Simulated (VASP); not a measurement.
Calculation: LDA (Ceperley-Alder, Perdew-Zunger), VASP's LDA PAW potentials (set 64) (plane waves; VASP).

A VASP calculation is set up with these files.

### INCAR
```
ALGO  =  Normal
EDIFF  =  1E-09
ENCUT  =  420
ISIF  =  2
ISMEAR  =  0
LASPH  =  T
LCHARG  =  F
LMAXMIX  =  4
LREAL  =  F
LWAVE  =  F
NELM  =  100
PREC  =  Accurate
SIGMA  =  0.05
SYSTEM  =  CsSnBr3
```

**POSCAR**
```
CsSnBr3
5.8816350
  1.0000000000   0.0000000000   0.0000000000
  0.0000000000   1.0000000000   0.0000000000
  0.0000000000   0.0000000000   1.0000000000
Cs Sn Br
1 1 3
Cartesian
  0.0000000000   0.0000000000   0.0000000000
  0.5000000000   0.5000000000   0.5000000000
  0.5000000000   0.0000000000   0.5000000000
  0.0000000000   0.5000000000   0.5000000000
  0.5000000000   0.5000000000   0.0000000000
```

File KPOINTS:
```
Automatic mesh
0
Gamma
9 9 9
0.5 0.5 0.5
```

POTCAR, in this order: Cs_sv Sn_d Br (LDA.64 set). Program: vasp_std.

What VASP printed:

OSZICAR:
```
       N       E                     dE             d eps       ncg     rms          rms(c)
DAV:   1     0.360439131337E+03    0.36044E+03   -0.17274E+04  1820   0.140E+03
DAV:   2     0.288440111743E+02   -0.33160E+03   -0.32449E+03  2194   0.312E+02
DAV:   3    -0.165140220773E+02   -0.45358E+02   -0.44857E+02  2158   0.129E+02
DAV:   4    -0.182018083491E+02   -0.16878E+01   -0.16822E+01  2194   0.299E+01
DAV:   5    -0.182436531456E+02   -0.41845E-01   -0.41806E-01  2292   0.443E+00    0.474E+00
DAV:   6    -0.177756907171E+02    0.46796E+00   -0.91445E-01  2512   0.525E+00    0.276E+00
DAV:   7    -0.177201751225E+02    0.55516E-01   -0.31879E-01  2366   0.258E+00    0.987E-01
DAV:   8    -0.177175628351E+02    0.26123E-02   -0.37648E-02  2218   0.133E+00    0.155E-01
DAV:   9    -0.177170518664E+02    0.51097E-03   -0.37118E-03  2562   0.401E-01    0.728E-02
DAV:  10    -0.177170758175E+02   -0.23951E-04   -0.35889E-04  2268   0.102E-01    0.382E-02
DAV:  11    -0.177170645114E+02    0.11306E-04   -0.76143E-05  2664   0.615E-02    0.671E-03
DAV:  12    -0.177170640867E+02    0.42469E-06   -0.12802E-05  2374   0.250E-02    0.626E-03
DAV:  13    -0.177170640620E+02    0.24688E-07   -0.41473E-07  2424   0.412E-03    0.328E-03
DAV:  14    -0.177170639817E+02    0.80314E-07   -0.46524E-07  2476   0.622E-03    0.341E-04
DAV:  15    -0.177170639821E+02   -0.34788E-09   -0.18655E-08  2282   0.849E-04    0.344E-04
DAV:  16    -0.177170639818E+02    0.26421E-09   -0.11527E-09  1360   0.337E-04
   1 F= -.17717064E+02 E0= -.17717064E+02  d E =-.497227E-15
```

### OUTCAR
```
------------------------ aborting loop because EDIFF is reached ----------------------------------------
  FORCE on cell =-STRESS in cart. coord.  units (eV):
  Direction    XX          YY          ZZ          XY          YZ          ZX
  --------------------------------------------------------------------------------------
  Total       -2.8876286     -2.8876286     -2.8876286      0.0000000     -0.0000000      0.0000000
  in kB      -22.7382851    -22.7382851    -22.7382851      0.0000000     -0.0000000      0.0000000
  external PRESSURE =     -22.7382851 kB  Pullay stress =       0.0000000 kB
  volume of cell :      203.47
      direct lattice vectors                 reciprocal lattice vectors
     5.881635000  0.000000000  0.000000000     0.170020751  0.000000000  0.000000000
     0.000000000  5.881635000  0.000000000     0.000000000  0.170020751  0.000000000
     0.000000000  0.000000000  5.881635000     0.000000000  0.000000000  0.170020751
  FREE ENERGIE OF THE ION-ELECTRON SYSTEM (eV)
  ---------------------------------------------------
  free  energy   TOTEN  =       -17.7170639818 eV

  energy  without entropy=      -17.7170639818  energy(sigma->0) =      -17.71706398
```
(Selected blocks of OUTCAR.)

The structure comes from a computed database's CsSnBr3 entry; how it stands against other phases isn't given here. The cell was not relaxed at this level. The run is one of a series of settings (EDIFF = 1E-09, ENCUT = 420, KPOINTS 9×9×9 Γ-centred mesh shifted by (0.5, 0.5, 0.5) against the base run), some of them coarse on purpose.
